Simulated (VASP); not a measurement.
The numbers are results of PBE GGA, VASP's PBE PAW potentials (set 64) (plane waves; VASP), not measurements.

Input for VASP

**POSCAR**
```
Pd, (111) planes slid
20.2130330
  0.1360827442   0.0000000000   0.0000000000
 -0.0680413969   0.1178511409   0.0000000000
  0.0255155176   0.0147313864   1.0000000000
Pd
9
direct
 -0.0000250000  -0.0000130000   0.0001000000
  0.6388640000   0.3194320000   0.1112110000
  0.2777530000   0.6388760000   0.2223220000
 -0.0833580000  -0.0416790000   0.3334330000
  0.5555310000   0.2777650000   0.4445440000
  0.1944190000   0.5972100000   0.5556560000
 -0.1666920000  -0.0833460000   0.6667670000
  0.4721970000   0.2360990000   0.7778780000
  0.1110860000   0.5555430000   0.8889890000
```

File KPOINTS:
```
Automatic mesh
0
Gamma
14 14 2
0 0 0
```

**INCAR**
```
SYSTEM = Pd, (111) planes slid
PREC = Normal
ENCUT = 400
EDIFF = 1E-5
NELM = 100
ALGO = Normal
LREAL = Auto
LASPH = .TRUE.
ISMEAR = 1
SIGMA = 0.1
GGA = PE
LMAXMIX = 4
LWAVE = .TRUE.
LCHARG = .FALSE.
NELMIN = 4
SYMPREC = 1E-4
IBRION = 2
ISIF = 2
NSW = 0
EDIFFG = -0.03
```

POTCAR, in this order: Pd (PBE.64 set). Program: vasp_std.

Output of the run:

File OUTCAR:
```
 ion  position               nearest neighbor table
   1  1.000  1.000  0.000-   9 2.64   9 2.64   2 2.75   2 2.75   2 2.75   9 3.13   9 3.42
   2  0.639  0.319  0.111-   3 2.75   1 2.75   3 2.75   1 2.75   1 2.75   3 2.75
   3  0.278  0.639  0.222-   2 2.75   4 2.75   2 2.75   4 2.75   4 2.75   2 2.75
   4  0.917  0.958  0.333-   5 2.75   3 2.75   5 2.75   3 2.75   3 2.75   5 2.75
   5  0.556  0.278  0.445-   4 2.75   4 2.75   4 2.75   6 2.75   6 2.75   6 2.75
   6  0.194  0.597  0.556-   7 2.75   7 2.75   7 2.75   5 2.75   5 2.75   5 2.75
   7  0.833  0.917  0.667-   6 2.75   8 2.75   6 2.75   8 2.75   8 2.75   6 2.75
   8  0.472  0.236  0.778-   9 2.75   7 2.75   9 2.75   7 2.75   7 2.75   9 2.75
   9  0.111  0.556  0.889-   1 2.64   1 2.64   8 2.75   8 2.75   8 2.75   1 3.13   1 3.42
  LATTYP: Found a base centered monoclinic cell.
 ALAT       =     4.7642567372
 B/A-ratio  =     0.5773504412
 C/A-ratio  =     4.2444824510
 COS(beta)  =    -0.0294500003
 Subroutine PRICEL returns:
 Original cell was already a primitive cell.
 Subroutine GETGRP returns: Found  4 space group operations
The static configuration has the point symmetry C_1h.
 The point group associated with its full space group is C_2h.
The dynamic configuration has the point symmetry C_1h.
 Subroutine INISYM returns: Found  4 space group operations
 Subroutine IBZKPT returns following result:
 Found    114 irreducible k-points:

 Following reciprocal coordinates:
            Coordinates               Weight
  0.000000  0.000000  0.000000      1.000000
  0.071429  0.000000  0.000000      2.000000
  0.142857  0.000000  0.000000      2.000000
  0.214286  0.000000  0.000000      2.000000
  0.285714  0.000000 -0.000000      2.000000
  0.357143  0.000000  0.000000      2.000000
  0.428571  0.000000  0.000000      2.000000
  0.500000  0.000000  0.000000      1.000000
  0.000000  0.071429 -0.000000      4.000000
  0.071429  0.071429  0.000000      4.000000
  0.142857  0.071429  0.000000      4.000000
  0.214286  0.071429  0.000000      4.000000
  0.285714  0.071429  0.000000      4.000000
  0.357143  0.071429  0.000000      4.000000
  0.428571  0.071429  0.000000      4.000000
  0.000000  0.142857  0.000000      4.000000
  0.071429  0.142857 -0.000000      4.000000
  0.142857  0.142857  0.000000      4.000000
  0.214286  0.142857  0.000000      4.000000
  0.285714  0.142857 -0.000000      4.000000
  0.357143  0.142857  0.000000      4.000000
  0.428571  0.142857  0.000000      2.000000
 -0.071429  0.142857 -0.000000      2.000000
  0.000000  0.214286  0.000000      4.000000
  0.071429  0.214286  0.000000      4.000000
  0.142857  0.214286 -0.000000      4.000000
  0.214286  0.214286  0.000000      4.000000
  0.285714  0.214286 -0.000000      4.000000
  0.357143  0.214286  0.000000      4.000000
 -0.142857  0.214286  0.000000      4.000000
  0.000000  0.285714  0.000000      4.000000
  0.071429  0.285714  0.000000      4.000000
  0.142857  0.285714 -0.000000      4.000000
  0.214286  0.285714  0.000000      4.000000
  0.285714  0.285714  0.000000      4.000000
  0.357143  0.285714 -0.000000      2.000000
 -0.214286  0.285714 -0.000000      4.000000
 -0.142857  0.285714  0.000000      2.000000
  0.000000  0.357143  0.000000      4.000000
  0.071429  0.357143 -0.000000      4.000000
   k-points           NKPTS =    114   k-points in BZ     NKDIM =    114   number of bands    NBANDS=     54
   number of dos      NEDOS =    301   number of ions     NIONS =      9
   total plane-waves  NPLWV =  19600
   dimension x,y,z NGX =    14 NGY =   14 NGZ =  100
   dimension x,y,z NGXF=    28 NGYF=   28 NGZF=  200
   ions per type =               9
   PREC   = normal    normal or accurate (medium, high low for compatibility)
   ISTART =      0    job   : 0-new  1-cont  2-samecut
...
```

File OSZICAR:
```
       N       E                     dE             d eps       ncg     rms          rms(c)
DAV:   1     0.543576712221E+03    0.54358E+03   -0.39070E+04 12320   0.133E+03
DAV:   2    -0.302802187183E+02   -0.57386E+03   -0.54776E+03 13184   0.333E+02
DAV:   3    -0.490035296180E+02   -0.18723E+02   -0.17736E+02 13236   0.618E+01
DAV:   4    -0.492490778962E+02   -0.24555E+00   -0.24460E+00 12896   0.696E+00
DAV:   5    -0.492528837175E+02   -0.38058E-02   -0.38055E-02 13114   0.903E-01    0.235E+01
DAV:   6    -0.469722327540E+02    0.22807E+01   -0.84980E+00 12732   0.160E+01    0.126E+01
DAV:   7    -0.844497346431E+02   -0.37478E+02   -0.10025E+02 19142   0.998E+01    0.450E+01
DAV:   8    -0.522929434984E+02    0.32157E+02   -0.59737E+01 16378   0.327E+01    0.186E+01
DAV:   9    -0.484606644839E+02    0.38323E+01   -0.14400E+01 13076   0.240E+01    0.133E+01
DAV:  10    -0.477942597111E+02    0.66640E+00   -0.67718E+00 13698   0.221E+01    0.124E+01
DAV:  11    -0.474585289000E+02    0.33573E+00   -0.61778E+00 13176   0.160E+01    0.882E+00
DAV:  12    -0.469923429424E+02    0.46619E+00   -0.23595E+00 13726   0.890E+00    0.559E+00
DAV:  13    -0.467933823692E+02    0.19896E+00   -0.25415E-01 13234   0.376E+00    0.335E+00
DAV:  14    -0.467368324740E+02    0.56550E-01   -0.39684E-02 13354   0.140E+00    0.225E+00
DAV:  15    -0.467257923715E+02    0.11040E-01   -0.13029E-02 12822   0.825E-01    0.213E+00
DAV:  16    -0.467002567425E+02    0.25536E-01   -0.67060E-02 13632   0.131E+00    0.725E-01
DAV:  17    -0.467049279355E+02   -0.46712E-02   -0.16096E-02 13108   0.648E-01    0.123E+00
DAV:  18    -0.466986541746E+02    0.62738E-02   -0.28494E-02 13844   0.772E-01    0.377E-01
DAV:  19    -0.466978854164E+02    0.76876E-03   -0.23860E-03 13072   0.280E-01    0.182E-01
DAV:  20    -0.466977173276E+02    0.16809E-03   -0.35180E-04 12924   0.103E-01    0.728E-02
DAV:  21    -0.466977104942E+02    0.68334E-05   -0.15413E-04 11208   0.706E-02    0.737E-02
DAV:  22    -0.466976989804E+02    0.11514E-04   -0.29967E-04  7890   0.813E-02    0.519E-02
DAV:  23    -0.466976903369E+02    0.86436E-05   -0.15781E-05  6378   0.224E-02
   1 F= -.46697690E+02 E0= -.46693793E+02  d E =-.116913E-01
```

File OUTCAR:
```
------------------------ aborting loop because EDIFF is reached ----------------------------------------
  FORCE on cell =-STRESS in cart. coord.  units (eV):
  Direction    XX          YY          ZZ          XY          YZ          ZX
  --------------------------------------------------------------------------------------
  Total        5.5244827      5.9642230      6.2416096     -0.3808253     -0.0436535     -0.0756098
  in kB       66.8299135     72.1494704     75.5050293     -4.6068602     -0.5280782     -0.9146557
  external PRESSURE =      71.4948044 kB  Pullay stress =       0.0000000 kB
  volume of cell :      132.44
      direct lattice vectors                 reciprocal lattice vectors
     2.750645000  0.000000000  0.000000000     0.363551094  0.209896350 -0.012368259
    -1.375323000  2.382129000  0.000000000     0.000000000  0.419792547 -0.006184126
     0.515746000  0.297766000 20.213033000     0.000000000  0.000000000  0.049473031
 POSITION                                       TOTAL-FORCE (eV/Angst)
 -----------------------------------------------------------------------------------
      1.37532      2.38213      0.00202        -0.160817     -0.092848      0.264812
      1.37532      0.79404      2.24791         0.041888      0.024184      0.032275
      0.00000      1.58808      4.49380        -0.002892     -0.001670     -0.000652
      1.37532      2.38213      6.73969        -0.000599     -0.000346     -0.000880
      1.37532      0.79404      8.98558        -0.000000     -0.000000      0.000000
     -0.00000      1.58809     11.23149         0.000599      0.000346      0.000880
      1.37532      2.38213     13.47738         0.002892      0.001670      0.000652
      1.37532      0.79404     15.72327        -0.041888     -0.024184     -0.032275
     -0.00000      1.58809     17.96916         0.160817      0.092848     -0.264812
 -----------------------------------------------------------------------------------
    total drift:                               -0.000816      0.000015      0.002146
  FREE ENERGIE OF THE ION-ELECTRON SYSTEM (eV)
  ---------------------------------------------------
  free  energy   TOTEN  =       -46.6976903369 eV

  energy  without entropy=      -46.6859990817  energy(sigma->0) =      -46.69379325
```
(Selected blocks of OUTCAR.)

OUTCAR:
```
 val. band max:        9.8179667379   @ k =   0.5000   0.0000   0.0000

 cond. band min:       9.8181366882   @ k =   0.1429   0.5000  -0.0000


 Fermi energy:         9.8180934652

 k-point     1 :       0.0000    0.0000    0.0000
  band No.  band energies     occupation
      1       2.6656      2.00000
      2       3.1043      2.00000
      3       3.1046      2.00000
      4       4.1323      2.00000
      5       4.1326      2.00000
      6       4.5323      2.00000
      7       4.5334      2.00000
      8       4.6089      2.00000
      9       4.6163      2.00000
     10       6.5153      2.00000
     11       6.7506      2.00000
     12       6.8108      2.00000
     13       6.8270      2.00000
     14       6.9376      2.00000
     15       6.9438      2.00000
     16       6.9493      2.00000
     17       6.9581      2.00000
     18       6.9871      2.00000
     19       7.0107      2.00000
     20       7.0155      2.00000
     21       7.0861      2.00000
     22       7.1036      2.00000
     23       7.1114      2.00000
     24       7.1322      2.00000
     25       7.1361      2.00000
     26       7.1890      2.00000
     27       7.2112      2.00000
     28       7.2242      2.00000
     29       7.2621      2.00000
     30       7.3401      2.00000
     31       7.3679      2.00000
     32       7.3797      2.00000
     33       8.0773      2.00000
     34       8.0987      2.00000
     35       8.1189      2.00000
     36       8.4403      2.00000
     37       8.5433      2.00000
     38       8.5595      2.00000
     39       8.5609      2.00000
     40       8.5708      2.00000
     41       8.5957      2.00000
     42       8.6267      2.00000
     43       8.6997      2.00000
     44       8.8675      2.00000
     45       8.9920      2.00000
     46       9.1786      2.00000
     47       9.2829      2.00000
     48       9.3719      2.00000
     49       9.5614      2.00171
     50       9.7186      2.04918
     51       9.7490      1.91316
...
```

The cell is a supercell, built from Pd (fcc).
